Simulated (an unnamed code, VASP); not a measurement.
# Se (zigzag Se chain): VASP beside the unnamed code, part 2 of 2

Aim: how closely do two programs agree when they are given the same cell, functional and k mesh? The structure shown is the start of the unnamed-code relaxation below; VASP solves that cell, so the two are compared at the walk's first step.

VASP 6.6.1 and the unnamed code.

So far. Step 4 (Differences): The forces differ by 23 meV/Å r.m.s., which is 2.3 % of the r.m.s. force of 1.022 eV/Å (both taken over all components).

### 7. Comparison

What differs besides the data sets and the points named for the pairs above, as far as they apply: the two LDA forms differ slightly; the data sets hold 32 valence electrons in the unnamed code (on its default PAW (the set named soft_2) files) and 12 in VASP; VASP's log shows a relativistic correction to its local exchange, the unnamed code's none. Total energies have different zeros and are not compared.

Forces (eV/Å; atoms numbered as in POSCAR):

```tsv
atom	unnamed code x, y, z	VASP x, y, z
Se1	-1.307, 0.000, 0.000	-1.364, 0.000, 0.000
Se2	1.307, 0.000, 0.000	1.364, 0.000, 0.000
```

The forces differ by 33 meV/Å r.m.s., which is 4.1 % of the r.m.s. force of 0.787 eV/Å (both taken over all components). Moments aren't recorded for both runs of this pair, so they may hold unlike magnetic states.

### 8. Further runs

Further runs change the set-up of one program: the unnamed code's method, potentials or start, or VASP's data sets, cutoff or form of LDA. The table gives that difference for each run.

```tsv
run	r.m.s. force difference (meV/Å)
as above	33
VASP with the data sets Se_sv_GW and a cutoff of 620 eV	7.0
```

### 9. The unnamed code: relaxation, RPBE

The two programs are compared at the cell with which this relaxation starts, whose forces are those of its first step.

The structure compared here is the start of the unnamed-code relaxation; VASP solves that cell, so the two are compared at the walk's first step.

The input, input.yaml:

```yaml
crystal:
  lattice:
    - [9.0, 0.0, 0.0]
    - [0.0, 7.5, 0.0]
    - [0.0, 0.0, 4.0262410234]
  atoms:
    - { symbol: Se, position: [0.440533602, 0.5, 0.0], spin: 0.3 }
    - { symbol: Se, position: [0.559466398, 0.5, 0.5], spin: 0.3 }
magnetization:
  spin_polarized: true
kpoints:
  mp_grid: { grid: [1, 1, 20] }
scf:
  occupations: { method: fermi_dirac, width: 0.05 }
hamiltonian:
  xc: rpbe
relax:
  cell: { fix: [a, b, alpha, beta, gamma] }
  max_steps: 60
```

Launch:

```
dft run input.yaml --threads 4 --pin off --max-ram 8192MiB --backend cpu --events-out ev --progress --plain --runs-dir out
```

Numbers of over 12 decimals in the logs are rounded to 6 here.

Output:

```text
[...]
Crystal: 2 atoms, lattice volume = 271.771 Å³
Basis set: ecut = 420 eV, 5335 PW (Γ), exchange–correlation on 128×108×54 points (8 copies of the dense FFT grid, shifted against one another)
Bands: 21, of which v1, the nominal top of the filled ones, is band 16 counted from 1 (15 counted from 0)
Symmetry: 8 space group operations
[...]
0.000000       0.082635       0.000000
        0.000000       0.000000       0.003349
  P = ⅓ Tr σ = 0.0279 GPa (0.279 kbar)
--- Relaxed structure (9 steps of the walk, 7 accepted, 1 SCFs on fresh bases) ---
[...]
cell:  # Å, volume = 281.0211 Å³
    - [9.0, 0.0, 0.0]
    - [0.0, 7.5, 0.0]
    - [0.0, 0.0, 4.163275]
  atoms:
    - { symbol: Se, position: [0.433936, 0.5, 0.0] }
    - { symbol: Se, position: [0.566064, 0.5, 0.5] }
[key lines of the parts left out:]
SCF converged after 14 iterations
Magnetization: -0.0000 μB (16.0000 up, 16.0000 down)
Free energy (F): -10949.941798 eV
Fermi energy:    -2.806488 eV
```

Wall time 23 s (4 threads of Arm Neoverse V1, shared host).

### 10. VASP: single point, RPBE, start cell

The same cell, functional, mesh and smearing now go to VASP, with its own data sets.

The input, INCAR:

```
SYSTEM = Se
PREC = Accurate
ENCUT = 400
EDIFF = 1E-06
NELM = 200
ISMEAR = -1
SIGMA = 0.05
LREAL = .FALSE.
ALGO = Normal
GGA = RP
NBANDS = 13
ISPIN = 2
MAGMOM = -0 -0
LORBIT = 11
LWAVE = .FALSE.
LCHARG = .FALSE.
ISIF = 2
LASPH = .TRUE.
GGA_COMPAT = .FALSE.
KPAR = 2
```

The input, POSCAR:

```
Se
1.0
    9.0000000000      0.0000000000      0.0000000000
    0.0000000000      7.5000000000      0.0000000000
    0.0000000000      0.0000000000      4.0262410000
Se
2
Direct
    0.4405335556      0.5000000000      0.0000000000
    0.5594664444      0.5000000000      0.5000001242
```

The input, KPOINTS:

```
Automatic mesh
0
Gamma
1 1 20
0 0 0
```

Potentials, in the order of the species: Se (PBE family, release 64).

Launch:

```
mpirun -np 2 vasp_std
```

Output:

```text
[banner, memory and clock lines left out]
running    2 mpi-ranks, on    1 nodes
[...]
|                                                                             |
|               ----> ADVICE to this user running VASP <----                  |
|                                                                             |
|     You enforced a specific xc type in the INCAR file but a different       |
|     [... a line on the potential file left out ...]
|     I HOPE YOU KNOW WHAT YOU ARE DOING!                                     |
|                                                                             |

 LDA part: xc-table for (Slater+PW92), standard interpolation
 POSCAR, INCAR and KPOINTS ok, starting setup
[...]
entering main loop
       N       E                     dE             d eps       ncg     rms          rms(c)
DAV:   1     0.761461960134E+02    0.76146E+02   -0.29747E+03   572   0.490E+02
DAV:   2     0.436962594845E+01   -0.71777E+02   -0.67912E+02   891   0.973E+01
DAV:   3    -0.571306037165E+01   -0.10083E+02   -0.10027E+02   777   0.472E+01
DAV:   4    -0.591524367171E+01   -0.20218E+00   -0.20212E+00   671   0.763E+00
[...]
DAV:  16    -0.589528604516E+01   -0.30117E-05   -0.34208E-07   703   0.408E-03    0.431E-04
DAV:  17    -0.589528740961E+01   -0.13645E-05   -0.33511E-07   724   0.339E-03    0.162E-04
DAV:  18    -0.589528742876E+01   -0.19146E-07   -0.95698E-08   687   0.284E-03
   1 F= -.58952874E+01 E0= -.58934094E+01  d E =-.375605E-02  mag=     0.0000
```

Parts of OUTCAR (step 10):

```text
  Total        2.0043921      0.1156288      5.3989687      0.0000000      0.0000000      0.0000000
  in kB       11.8165233      0.6816684     31.8286232      0.0000000      0.0000000      0.0000000
  external PRESSURE =      14.7756049 kB  Pullay stress =       0.0000000 kB

 POSITION                                       TOTAL-FORCE (eV/Angst)
 -----------------------------------------------------------------------------------
      3.96480      3.75000      0.00000        -1.894984      0.000000      0.000000
      5.03520      3.75000      2.01312         1.894984      0.000000      0.000000
 -----------------------------------------------------------------------------------
    total drift:                                0.000097      0.000000     -0.000143

  FREE ENERGIE OF THE ION-ELECTRON SYSTEM (eV)
  ---------------------------------------------------
  free  energy   TOTEN  =        -5.8952874288 eV

  energy  without entropy=       -5.8915313774  energy(sigma->0) =       -5.89340940

 magnetization (x)
# of ion       s       p       d       tot
------------------------------------------
    1        0.000  -0.000  -0.000  -0.000
    2        0.000  -0.000  -0.000  -0.000
--------------------------------------------------
tot          0.000  -0.000  -0.000  -0.000

[... 2 parts as in an earlier step ...]

[... 1 further part left out ...]
[key lines of the parts left out:]
E-fermi :  -3.3867
```

### 11. Comparison

What differs besides the data sets and the points named for the pairs above, as far as they apply: the data sets hold 32 valence electrons in the unnamed code (on its default PAW (the set named soft_2) files) and 12 in VASP; the unnamed code makes its cores anew for this functional, VASP keeps those of its PBE data sets. Total energies have different zeros and are not compared.

Forces (eV/Å; atoms numbered as in POSCAR):

```tsv
atom	unnamed code x, y, z	VASP x, y, z
Se1	-1.862, 0.000, 0.000	-1.895, 0.000, 0.000
Se2	1.862, 0.000, 0.000	1.895, 0.000, 0.000
```

The forces differ by 19 meV/Å r.m.s., which is 1.7 % of the r.m.s. force of 1.094 eV/Å (both taken over all components). Moments aren't recorded for both runs of this pair, so they may hold unlike magnetic states.

### 12. Outcome

```
r.m.s. force difference (single point, PBE, start cell)  : 2.3 % of the r.m.s. force
r.m.s. force difference (single point, LDA, start cell)  : 4.1 % of the r.m.s. force
r.m.s. force difference (single point, RPBE, start cell) : 1.7 % of the r.m.s. force
```

In words: The r.m.s. force difference is 4.1 % of the r.m.s. force (single point, LDA, start cell), beyond the 3 % picked in this series as the mark of a large difference. The data sets hold unlike numbers of valence electrons (32 in the unnamed code and 12 in VASP), so part of the differences may come from the potentials. Single point, LDA, start cell, VASP with the data sets Se_sv_GW and a cutoff of 620 eV: r.m.s. force difference goes from 33 to 7.0 meV/Å. 6 further pairs of this series are not shown here. How closely two codes agree says nothing of how well the functional describes the real material.

[Lines on the potential files, build, host, timing and source positions are cut from VASP's logs without a mark.]

[Logs are printed without paths, hosts, clocks, repeated set-up lines and the standing remarks that a program may print on its own settings, such as how far it seeks lower states.]

[Hosts, paths, dates, database ids (printed as entryN), source tags and the programs' standing remarks are cut or masked in the printed files.]

[VASP runs that did not converge can be left out without a line of their own.]
